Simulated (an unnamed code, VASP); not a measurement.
# Cross-check of TaS2 (1T TaS2 monolayer) between VASP and the unnamed code

Aim: how closely do two programs agree when they are given the same cell, functional and k mesh? Of the first pair: The structure shown is the start of the unnamed-code relaxation below; VASP solves that cell, so the two are compared at the walk's first step.

Method: plane waves, with VASP 6.6.1 beside it; PBE, in the unnamed code.

**1. Set-up**

The cell holds 3 atoms: 1 Ta and 2 S. Its edges and angles: a = 3.396 Å, b = 3.396 Å, c = 16.170 Å, α = 90.0°, β = 90.0°, γ = 120.0°. As first built, before any earlier steps moved the atoms or strained the cell (in the runner's words): own sheet built from covalent radii; start for a relaxation. Vacuum lies along c.

**2. The unnamed code: relaxation, PBE**

The unnamed code runs on its default PAW (the set named soft_2) files.

The two programs are compared at the cell with which this relaxation starts, whose forces are those of its first step.

The input, input.yaml:

```yaml
crystal:
  lattice:
    - [3.3957041819, 0.0, 0.0]
    - [-1.697852091, 2.9407660853, 0.0]
    - [0.0, 0.0, 16.17]
  atoms:
    - { symbol: Ta, position: [0.0, 0.0, 0.5] }
    - { symbol: S, position: [0.3333333333, 0.6666666667, 0.5939117012] }
    - { symbol: S, position: [0.6666666667, 0.3333333333, 0.4060882988] }
kpoints:
  mp_grid: { grid: [8, 8, 1] }
scf:
  occupations: { method: fermi_dirac, width: 0.05 }
  max_iter: 100
hamiltonian:
  xc: pbe
relax:
  adjacent_minimum: "off"
  f_tol: 0.01
  max_steps: 60
  cell: { fix: [c, alpha, beta] }
```

Started as:

```
$ dft run input.yaml --threads 4 --pin off --max-ram 10240MiB --backend cpu --events-out ev --progress --plain --runs-dir out
```

Numbers of over 12 decimals in the logs are rounded to 6 here.

The log of the run:

```text
Engine: dft, x86_64-unknown-linux-gnu
Pseudopotentials: kind: paw
Pseudopotential: Ta, paw, valence charge 13, recommended cutoff 420 eV (normal), Ta.paw
Pseudopotential: S, paw, valence charge 6, recommended cutoff 420 eV (normal), S.paw
Functional definition: PBE
  parameter kappa = 0.804
  parameter beta = 0.066725
  exchange = pbe_x(kappa = kappa, mu = beta*pi^2/3)
  correlation = pbe_c(beta = beta)
Crystal: 3 atoms, lattice volume = 161.473 Å³
Basis set: ecut = 420 eV, 3163 PW (Γ), exchange–correlation on 48×48×240 points (8 copies of the dense FFT grid, shifted against one another)
Bands: 17, of which v1, the nominal top of the filled ones, is band 13 counted from 1 (12 counted from 0)
Symmetry: 12 space group operations
Space group: P-3m1 (ITA 164), of the structure as read, at distance tolerance 5.4e-5 Å
k-points: 10 of 64
Non-local potential: Ta, projectors of the file, l = 0: 3, l = 1: 2, l = 2: 2, l = 3: 1
Non-local potential: S, projectors of the file, l = 0: 2, l = 1: 2, l = 2: 2
PAW form: soft (Blöchl's): semilocal exchange-correlation on the pseudo side does not see the compensation charge
PAW one-centre angular grid: Ta, 590 points (default); XC on 64 Gauss nodes
PAW one-centre angular grid: S, 110 points (default); XC on 64 Gauss nodes
Initial density: superposition of atomic densities (neutral atoms: chi_scale 0, normalization atom), corrected by the library's trained network
Initial wavefunctions: pseudopotential atomic-orbital guess
Functional: x = pbe(κ = 0.804, μ = 0.219515), c = pbe(β = 0.066725)
SCF iter   1: F=—  HF=-11739.475278 eV  |F-HF|=—  |Δ(HF+E_count)|=         —  Δρ=1.31e-3  dr2=3.39e-3  ethr=1.77e-3  ⟨swp⟩=8.8  Hψ=1121  notcnv=0
preconditioner: auto → LDOS  [insulator: Δε(μ)=0.191 eV  Ē_g=8.597 eV  σ=0.050 eV  W_gap=0.63  n_scr=10 (ndim 8)  ℏωp=12.0 eV  f_vac=0.598  D(μ)=2.74/eV (n_scr^D=8)  ε∞_Penn≈3.0  β→1.0]
SCF iter   2: F=—  HF=-11739.475713 eV  |F-HF|=—  |Δ(HF+E_count)|=   4.35e-4  Δρ=5.49e-4  dr2=1.03e-3  ethr=1.36e-5  ⟨swp⟩=2.8  Hψ=445  notcnv=0
SCF iter   3: F=—  HF=-11739.475513 eV  |F-HF|=—  |Δ(HF+E_count)|=   2.00e-4  Δρ=2.24e-4  dr2=1.04e-4  ethr=4.14e-6  ⟨swp⟩=2.0  Hψ=254  notcnv=0
SCF iter   4: F=—  HF=-11739.475507 eV  |F-HF|=—  |Δ(HF+E_count)|=   5.77e-6  Δρ=5.18e-5  dr2=4.76e-6  ethr=4.15e-7  ⟨swp⟩=2.1  Hψ=257  notcnv=0
SCF iter   5: F=—  HF=-11739.475384 eV  |F-HF|=—  |Δ(HF+E_count)|=   1.23e-4  Δρ=1.45e-5  dr2=3.81e-7  ethr=1.90e-8  ⟨swp⟩=2.6  Hψ=293  notcnv=0
SCF iter   6: F=-11739.475384 eV  HF=-11739.475384 eV  |F-HF|=7.26e-9  |Δ(HF+E_count)|=   1.60e-7  Δρ=2.52e-6  dr2=1.63e-8  ethr=4.00e-10  ⟨swp⟩=6.0  Hψ=726  notcnv=0
SCF 1 converged in 6 iterations: F = -11739.475384 eV  dr2 = 1.63e-8
  greatest PAW one-centre occupation: 0.999 electrons in one spin orbital (limit 2), on the Ta atom at site 0 (counted from 0), in its partial waves of l = 0
relax step   1: F+E_penalty+E_count = -11739.47538374 eV  Δ(F+E_penalty+E_count) = +0.000e0 eV  max|allowed force component| = 1.192e-1 eV/Å  Δτ_max = 0.0000 Å  P = +0.020 GPa  Ω = 161.473 Å³  fix = [c, alpha, beta]  reactions: c +0.359 GPa  (6 SCF iters, dr2 threshold 1.00e-7 eV, accepted)
[...]
relax step   2: F+E_penalty+E_count = -11739.47548214 eV  Δ(F+E_penalty+E_count) = -9.840e-5 eV  max|allowed force component| = 1.524e-1 eV/Å  Δτ_max = 0.0298 Å  P = -0.122 GPa  Ω = 158.850 Å³  energy of the carried Pulay correction = +1.478e-4 eV  fix = [c, alpha, beta]  (5 SCF iters, dr2 threshold 3.00e-7 eV, rejected (line search))
[...]
relax step   3: F+E_penalty+E_count = -11739.47788283 eV  Δ(F+E_penalty+E_count) = -2.499e-3 eV  max|allowed force component| = 3.380e-3 eV/Å  Δτ_max = 0.0136 Å  P = -0.021 GPa  Ω = 160.191 Å³  energy of the carried Pulay correction = +7.195e-5 eV  fix = [c, alpha, beta]  reactions: c +0.010 GPa  (8 SCF iters, accepted)
[...]
relax step   4: F+E_penalty+E_count = -11739.47781766 eV  Δ(F+E_penalty+E_count) = +6.517e-5 eV  max|allowed force component| = 3.406e-3 eV/Å  Δτ_max = 0.0000 Å  P = -0.022 GPa  Ω = 160.191 Å³  fix = [c, alpha, beta]  reactions: c +0.010 GPa  stress off target by 3.75e-2 GPa on what of the cell is left free  SCF on the basis re-selected at this cell (its energy is not comparable with the rows above)  (4 SCF iters)
basis re-selected at this cell: Δ(F+E_penalty+E_count) = +6.517e-5 eV, ΔP = -0.000 GPa vs the last step (what re-selecting the basis moved, of the pressure what is left beyond the Pulay correction that the steps carried, after the strain that the cell walked since its last selection, with what the two solves' SCF thresholds leave and, on support functions, any second-order correction that the steps lacked; it is no m [...]
SCF converged after 4 iterations
Free energy (F): -11739.477818 eV
Harris-Foulkes:  -11739.477818 eV  (|F-HF|=2.00e-11)
Internal energy: -11739.457501 eV  (E = F + TS)
E sigma→0 (E₀):  -11739.467659 eV
Entropy (-TS):   -0.020317 eV (-6.772 meV/atom)
Fermi energy:    0.497541 eV
--- Per-component energies (eV) ---
  E_band       = -437.388979
  E_kinetic    = 578.637042
  E_local      = -9510.026531  (includes V_loc(G=0)·N_el)
  E_nonlocal   = 70.822016
  E_hartree    = 4462.325568
  E_xc         = -412.605378
  E_vxc        = -378.769570  (∫ρ·V_xc dr)
  E_paw        = -9597.009817  (= ΣΔE_a)
  E_vpaw       = -122.703297  (= ΣTr[D̂ρ^β])
  E_aug_tail   = 0.000146  (compensation charges beyond the density's cutoff)
  E_ewald      = 2668.399454
  E_smearing   = -0.020317  (= −TS)
  E_closure    = 0.000000  (closes the sum)
  Σ components = -11739.477818   (vs F -11739.477818, Δ=0.00e0)
--- Forces (eV/Å), atoms counted from 1 ---
  atom   1  Ta     0.00000000     0.00000000     0.00000000
  atom   2  S      0.00000000    -0.00000000     0.00340584
  atom   3  S     -0.00000000     0.00000000    -0.00340584
  max |Σ_I F_I| component: 2.31e-18 eV/Å
--- Stress (GPa, compression-positive) ---
       -0.037459       0.000000      -0.000000
        0.000000      -0.037459       0.000000
       -0.000000       0.000000       0.010354
  P = ⅓ Tr σ = -0.0215 GPa (-0.215 kbar)
--- Relaxed structure (3 steps of the walk, 2 accepted, 1 SCFs on fresh bases) ---
  F+E_penalty+E_count = -11739.47781766 eV   max|allowed force component| = 3.406e-3 eV/Å   (the final SCF, on the basis selected at the relaxed cell)
  cell:  # Å, volume = 160.1911 Å³
    - [3.382197, 2.8752811499394467e-11, 0]
    - [-1.691098, 2.929068, 0]
    - [0, 0, 16.17]
  atoms:
    - { symbol: Ta, position: [0, 0, 0.5] }
    - { symbol: S, position: [0.333333, 0.666667, 0.594752] }
    - { symbol: S, position: [0.666667, 0.333333, 0.405248] }
```

Run time: 1.6 s. Hardware: 4 threads of Intel Xeon Platinum 8559C (Emerald Rapids), shared host; peak memory 0.48 GiB.

The column dr2 measures how far the density is from self-consistency, as an energy; F and HF (Harris–Foulkes) agree once it is small.

**3. VASP: single point, PBE, start cell, pair 1**

The same cell, functional, mesh and smearing now go to VASP, with its own data sets.

Lines of VASP's logs that name or quote its potential files are left out.

The input, INCAR:

```
SYSTEM = TaS2
PREC = Accurate
ENCUT = 400
EDIFF = 1E-06
NELM = 120
ISMEAR = -1
SIGMA = 0.05
LREAL = .FALSE.
ALGO = Normal
GGA = PE
NBANDS = 17
LASPH = .TRUE.
LORBIT = 11
LWAVE = .FALSE.
LCHARG = .FALSE.
ISIF = 2
GGA_COMPAT = .FALSE.
```

The input, POSCAR:

```
TaS2
1.0
    3.3957040000      0.0000000000      0.0000000000
   -1.6978520000      2.9407660000      0.0000000000
    0.0000000000      0.0000000000     16.1700000000
Ta S
1 2
Direct
    0.0000000000      0.0000000000      0.5000000000
    0.3333333900      0.6666667800      0.5939116883
    0.6666666100      0.3333332200      0.4060883117
```

The input, KPOINTS:

```
Automatic mesh
0
Gamma
8 8 1
0 0 0
```

The projector-augmented-wave data sets are Ta_pv and S (PBE family, release 64).

Started as:

```
$ mpirun -np 1 vasp_std
```

The log of the run:

```text
[banner, memory and clock lines left out]
running    1 mpi-ranks, on    1 nodes
 distrk:  each k-point on    1 cores,    1 groups
 distr:  one band on    1 cores,    1 groups

 POSCAR found type information on POSCAR TaS
 POSCAR found :  2 types and       3 ions
 LDA part: xc-table for (Slater+PW92), standard interpolation
 POSCAR, INCAR and KPOINTS ok, starting setup
 FFT: planning ... GRIDC
 FFT: planning ... GRID_SOFT
 FFT: planning ... GRID
 WAVECAR not read
 entering main loop
       N       E                     dE             d eps       ncg     rms          rms(c)
DAV:   1     0.105530638048E+03    0.10553E+03   -0.98635E+03   420   0.862E+02
DAV:   2    -0.156540620328E+02   -0.12118E+03   -0.11990E+03   429   0.203E+02
DAV:   3    -0.247254289101E+02   -0.90714E+01   -0.90304E+01   485   0.543E+01
DAV:   4    -0.248650635440E+02   -0.13963E+00   -0.13948E+00   502   0.749E+00
DAV:   5    -0.248683239115E+02   -0.32604E-02   -0.32596E-02   487   0.107E+00    0.185E+01
DAV:   6    -0.232615899409E+02    0.16067E+01   -0.72202E+00   408   0.163E+01    0.997E+00
DAV:   7    -0.231553698403E+02    0.10622E+00   -0.90057E-01   445   0.540E+00    0.334E+00
DAV:   8    -0.231392434419E+02    0.16126E-01   -0.14960E-01   464   0.242E+00    0.872E-01
DAV:   9    -0.231363301995E+02    0.29132E-02   -0.68318E-03   468   0.596E-01    0.372E-01
DAV:  10    -0.231351260368E+02    0.12042E-02   -0.44917E-03   483   0.411E-01    0.682E-02
DAV:  11    -0.231349365071E+02    0.18953E-03   -0.39501E-04   502   0.123E-01    0.579E-02
DAV:  12    -0.231347620747E+02    0.17443E-03   -0.47549E-04   483   0.122E-01    0.579E-02
DAV:  13    -0.231347580093E+02    0.40654E-05   -0.16098E-04   450   0.804E-02    0.127E-02
DAV:  14    -0.231348459829E+02   -0.87974E-04   -0.11402E-04   416   0.518E-02    0.167E-02
DAV:  15    -0.231348650316E+02   -0.19049E-04   -0.12847E-05   480   0.216E-02    0.119E-02
DAV:  16    -0.231349292411E+02   -0.64210E-04   -0.10401E-05   472   0.149E-02    0.153E-02
DAV:  17    -0.231349834733E+02   -0.54232E-04   -0.34385E-06   391   0.795E-03    0.300E-03
DAV:  18    -0.231350068585E+02   -0.23385E-04   -0.11965E-06   368   0.347E-03    0.117E-03
DAV:  19    -0.231350167524E+02   -0.98938E-05   -0.73829E-07   353   0.233E-03    0.471E-04
DAV:  20    -0.231350184947E+02   -0.17423E-05   -0.10860E-07   361   0.105E-03    0.423E-04
DAV:  21    -0.231350188204E+02   -0.32572E-06   -0.11823E-08   279   0.422E-04
   1 F= -.23135019E+02 E0= -.23124346E+02  d E =-.213456E-01
```

From OUTCAR (step 3):

```text
ion  position               nearest neighbor table
   1  0.000  0.000  0.500-   3 2.48   2 2.48   3 2.48   2 2.48   3 2.48   2 2.48
   2  0.333  0.667  0.594-   1 2.48   1 2.48   1 2.48
   3  0.667  0.333  0.406-   1 2.48   1 2.48   1 2.48

  LATTYP: Found a hexagonal cell.
 ALAT       =     3.3957040000
 C/A-ratio  =     4.7618991526

 Subroutine GETGRP returns: Found 12 space group operations
 (whereof 12 operations were pure point group operations)

The static configuration has the point symmetry D_3d.

 Found     10 irreducible k-points:

   k-points           NKPTS =     10   k-points in BZ     NKDIM =     10   number of bands    NBANDS=     17

   dimension x,y,z NGX =    24 NGY =   24 NGZ =  108
   dimension x,y,z NGXF=    48 NGYF=   48 NGZF=  216

   ENCUT  =  400.0 eV  29.40 Ry    5.42 a.u.   5.54  5.54 26.37*2*pi/ulx,y,z

   NELECT =      23.0000    total number of electrons

 k-points in reciprocal lattice and weights: Automatic mesh
   0.00000000  0.00000000  0.00000000       0.016
   0.12500000  0.00000000  0.00000000       0.094
   0.25000000  0.00000000  0.00000000       0.094
   0.37500000 -0.00000000  0.00000000       0.094
   0.50000000  0.00000000  0.00000000       0.047
   0.12500000  0.12500000  0.00000000       0.094
   0.25000000  0.12500000  0.00000000       0.188
   0.37500000  0.12500000  0.00000000       0.188
   0.25000000  0.25000000  0.00000000       0.094
   0.37500000  0.25000000  0.00000000       0.094

 average (electrostatic) potential at core
       1 -45.1869       2 -93.1321       3 -93.1321

 E-fermi :  -1.3017

 k-point     1 :       0.0000    0.0000    0.0000
  band No.  band energies     occupation
    ...
      7      -5.1882      2.00000
      8      -5.1882      2.00000
      9      -3.8236      2.00000
     10      -2.1006      2.00000
     11      -2.1006      2.00000
     12      -1.2081      0.26651
     13      -1.2081      0.26650
     14      -0.8016      0.00009
     15       2.6952      0.00000
     16       2.6952      0.00000
    ...

 k-point     2 :       0.1250    0.0000    0.0000
  band No.  band energies     occupation
    ...
      7      -5.7239      2.00000
      8      -5.0829      2.00000
      9      -3.5179      2.00000
     10      -3.3809      2.00000
     11      -2.7649      2.00000
     12      -1.2303      0.38650
     13      -0.4801      0.00000
     14      -0.2838      0.00000
     15       2.1189      0.00000
     16       2.6377      0.00000
    ...

 k-point     3 :       0.2500    0.0000    0.0000
  band No.  band energies     occupation
    ...
      8      -5.3461      2.00000
      9      -4.9599      2.00000
     10      -3.3582      2.00000
     11      -3.3192      2.00000
     12      -1.7593      1.99979
     13       0.2756      0.00000
     14       0.3847      0.00000
     15       2.2104      0.00000
     16       2.7652      0.00000
     17       4.3674      0.00000

  Total       -0.1662122     -0.1662122      0.3617853     -0.0000000      0.0000000     -0.0000000
  in kB       -1.6491991     -1.6491992      3.5897254     -0.0000000      0.0000000     -0.0000000
  external PRESSURE =       0.0971091 kB  Pullay stress =       0.0000000 kB

  energy-cutoff  :      400.00
  volume of cell :      161.47
      direct lattice vectors                 reciprocal lattice vectors
     3.395704000  0.000000000  0.000000000     0.294489744  0.170023729  0.000000000
    -1.697852000  2.940766000  0.000000000     0.000000000  0.340047457  0.000000000
     0.000000000  0.000000000 16.170000000     0.000000000  0.000000000  0.061842919

 POSITION                                       TOTAL-FORCE (eV/Angst)
 -----------------------------------------------------------------------------------
      0.00000      0.00000      8.08500         0.000000      0.000000      0.000000
      0.00000      1.96051      9.60355        -0.000000      0.000000      0.127354
      1.69785      0.98026      6.56645         0.000000      0.000000     -0.127354
 -----------------------------------------------------------------------------------
    total drift:                                0.000000     -0.000000      0.000000

  FREE ENERGIE OF THE ION-ELECTRON SYSTEM (eV)
  ---------------------------------------------------
  free  energy   TOTEN  =       -23.1350188204 eV

  energy  without entropy=      -23.1136732264  energy(sigma->0) =      -23.12434602

 total charge
# of ion       s       p       d       tot
------------------------------------------
    1        0.304   6.209   2.237   8.751
    2        1.352   2.381   0.000   3.733
    3        1.352   2.381   0.000   3.733
--------------------------------------------------
tot          3.009  10.970   2.237  16.217

[... 3 further parts left out ...]
```

This run has no spin polarisation. Its electron count is odd, so without a moment it is a metal by construction.

**4. Comparison**

Known differences besides the potentials themselves: the data sets hold 25 valence electrons in the unnamed code (on its default PAW (the set named soft_2) files) and 23 in VASP; the cutoff is 420 eV in the unnamed code and 400 eV in VASP. Total energies have different zeros and are not compared.

Forces (eV/Å; atoms numbered as in POSCAR):

| atom | unnamed code x, y, z | VASP x, y, z |
| --- | --- | --- |
| Ta1 | 0.000, 0.000, 0.000 | 0.000, 0.000, 0.000 |
| S2 | 0.000, 0.000, 0.119 | 0.000, 0.000, 0.127 |
| S3 | 0.000, 0.000, -0.119 | 0.000, 0.000, -0.127 |

The forces differ by 3.9 meV/Å r.m.s., which is 6.4 % of the r.m.s. force of 0.060 eV/Å (both taken over all components). Where the cell holds vacuum, a pressure given here is an average over it and none of the material.

**5. The unnamed code: relaxation, PBE**

This run makes the geometry at which the two programs are then compared.

The structure compared here is the end of the unnamed-code relaxation.

This is the run of step 2 again, met here at its other cell.

**6. VASP: single point, PBE, cell relaxed in part, pair 2**

The same cell, functional, mesh and smearing now go to VASP, with its own data sets.

Edit INCAR of step 3 so:

```diff
@@ -2,3 +2,3 @@
 PREC = Accurate
-ENCUT = 400
+ENCUT = 500
 EDIFF = 1E-06
```

The input, POSCAR:

```
TaS2
1.0
    3.3821965332      0.0000000000      0.0000000000
   -1.6910982666      2.9290681184      0.0000000000
    0.0000000000      0.0000000000     16.1700000000
Ta S
1 2
Direct
    0.0000000000      0.0000000000      0.5000000000
    0.3333333333      0.6666666667      0.5947521440
    0.6666666667      0.3333333333      0.4052478560
```

KPOINTS is that of step 3.

Started as:

```
$ mpirun -np 1 vasp_std
```

The log of the run:

```text
[... set-up lines as in an earlier step ...]
 entering main loop
       N       E                     dE             d eps       ncg     rms          rms(c)
DAV:   1     0.122158424214E+03    0.12216E+03   -0.10786E+04   420   0.102E+03
DAV:   2    -0.138558776429E+02   -0.13601E+03   -0.13365E+03   439   0.218E+02
DAV:   3    -0.246730309439E+02   -0.10817E+02   -0.10712E+02   493   0.598E+01
DAV:   4    -0.248568311032E+02   -0.18380E+00   -0.18350E+00   495   0.828E+00
[...]
DAV:  19    -0.231382501635E+02   -0.94354E-05   -0.69438E-07   355   0.231E-03    0.446E-04
DAV:  20    -0.231382519715E+02   -0.18080E-05   -0.11495E-07   354   0.108E-03    0.417E-04
DAV:  21    -0.231382522851E+02   -0.31358E-06   -0.11460E-08   288   0.414E-04
   1 F= -.23138252E+02 E0= -.23128100E+02  d E =-.203054E-01
```

From OUTCAR (step 6):

```text
  Total       -0.0597921     -0.0597921      0.0032843     -0.0000000     -0.0000000      0.0000000
  in kB       -0.5980201     -0.5980201      0.0328486     -0.0000000     -0.0000000      0.0000000
  external PRESSURE =      -0.3877305 kB  Pullay stress =       0.0000000 kB

 POSITION                                       TOTAL-FORCE (eV/Angst)
 -----------------------------------------------------------------------------------
      0.00000      0.00000      8.08500         0.000000     -0.000000     -0.000000
     -0.00000      1.95271      9.61714         0.000000     -0.000000      0.009146
      1.69110      0.97636      6.55286        -0.000000      0.000000     -0.009146
 -----------------------------------------------------------------------------------
    total drift:                                0.000000     -0.000000      0.000000

  FREE ENERGIE OF THE ION-ELECTRON SYSTEM (eV)
  ---------------------------------------------------
  free  energy   TOTEN  =       -23.1382522851 eV

  energy  without entropy=      -23.1179468612  energy(sigma->0) =      -23.12809957

[... 1 part as in an earlier step ...]

[... 2 further parts left out ...]
[key lines of the parts left out:]
E-fermi :  -1.2791
```

(Continued in part 2 of 2.)

[Lines on the potential files, build, host, timing and source positions are cut from VASP's logs without a mark.]

[Logs are printed without paths, hosts, clocks, repeated set-up lines and the standing remarks that a program may print on its own settings, such as how far it seeks lower states.]

[Hosts, paths, dates, database ids (printed as entryN), source tags and the programs' standing remarks are cut or masked in the printed files.]

[VASP runs that did not converge can be left out without a line of their own.]
